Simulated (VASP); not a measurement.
A hop in Cu (fcc): H adatom between hollow sites of the close-packed face, in a supercell of 37 atoms. Nudged elastic band with 3 images between relaxed ends, without a climbing image, so the barrier is a lower bound. Calculation: PBE GGA, VASP's PBE PAW potentials (set 64) (plane waves; VASP). Numerical set-up: PREC = Normal, LREAL = Auto, ISYM = 0, 400 eV cut-off, 3×3×1 Monkhorst-Pack mesh, first-order Methfessel-Paxton smearing of 0.10 eV, potentials Cu H.

The cell holds a wide vacuum, so values per volume refer to the whole cell.

First end (POSCAR):

```
Cu36H
1.0
     7.703582    0.000000    0.000000
     3.851791    6.671497    0.000000
     0.000000    0.000000   20.373341
Cu H
36 1
Direct
     1.000000    1.000000    0.346107
     0.333425    0.999990    0.346042
     0.666563    0.999926    0.346328
     0.999990    0.333425    0.346042
     0.333229    0.333229    0.347028
     0.666676    0.333395    0.347031
     0.999926    0.666563    0.346328
     0.333395    0.666676    0.347031
     0.666685    0.666685    0.346286
     0.111155    0.111155    0.449434
     0.444197    0.110624    0.448332
     0.778329    0.110692    0.448327
     0.110624    0.444197    0.448332
     0.444423    0.444423    0.448567
     0.778416    0.444332    0.448309
     0.110692    0.778329    0.448327
     0.444332    0.778416    0.448309
     0.777719    0.777719    0.449008
     0.885676    0.223929    0.552187
     0.223977    0.223977    0.552211
     0.555766    0.221763    0.550698
     0.889201    0.554838    0.551414
     0.221763    0.555766    0.550698
     0.555799    0.555799    0.550679
     0.889144    0.889144    0.551422
     0.223929    0.885676    0.552187
     0.554838    0.889201    0.551414
     0.999988    0.999988    0.653250
     0.333487    0.000016    0.653310
     0.667355    0.998362    0.653210
     0.000016    0.333487    0.653310
     0.333013    0.333013    0.655637
     0.667316    0.333067    0.655631
     0.998362    0.667355    0.653210
     0.333067    0.667316    0.655631
     0.667536    0.667536    0.653214
     0.444437    0.444437    0.699784
```

Last end:

```
Cu36H
1.0
     7.703582    0.000000    0.000000
     3.851791    6.671497    0.000000
     0.000000    0.000000   20.373341
Cu H
36 1
Direct
     1.000086    1.000086    0.346102
     0.333431    1.000072    0.346363
     0.666404    1.000081    0.346044
     1.000072    0.333431    0.346363
     0.333302    0.333302    0.346354
     0.666647    0.333253    0.346797
     1.000081    0.666404    0.346044
     0.333253    0.666647    0.346797
     0.666791    0.666791    0.346769
     0.110822    0.110822    0.448654
     0.445211    0.110765    0.448667
     0.777721    0.111067    0.448655
     0.110765    0.445211    0.448667
     0.443932    0.443932    0.448174
     0.778751    0.444028    0.448153
     0.111067    0.777721    0.448655
     0.444028    0.778751    0.448153
     0.777780    0.777780    0.448651
     0.887194    0.223662    0.551898
     0.222285    0.222285    0.550924
     0.555834    0.223618    0.551908
     0.887182    0.555862    0.551892
     0.223618    0.555834    0.551908
     0.555570    0.555570    0.549381
     0.888822    0.888822    0.551265
     0.223662    0.887194    0.551898
     0.555862    0.887182    0.551892
     0.999924    0.999924    0.653212
     0.332270    0.002335    0.653459
     0.666679    0.999915    0.653263
     0.002335    0.332270    0.653459
     0.332123    0.332123    0.653487
     0.666453    0.333615    0.655566
     0.999915    0.666679    0.653263
     0.333615    0.666453    0.655566
     0.666509    0.666510    0.655550
     0.555559    0.555559    0.700413
```

Predict the energy profile and the barrier.

```
image  path length (Å)  E − E(first end) (eV)
-----  ---------------  ---------------------
0                 0.00                  0.000
1                 0.38                  0.079
2                 0.76                  0.142
3                 1.14                  0.082
4                 1.52                  0.004
```
The highest image is number 2 (counting the first end as 0), 0.76 Å along the path. The barrier is 0.14 eV forward and 0.14 eV back; the ends differ by 0.00 eV.

The cell is a thin slab with vacuum, built from Cu (fcc): H adatom between hollow sites of the close-packed face.
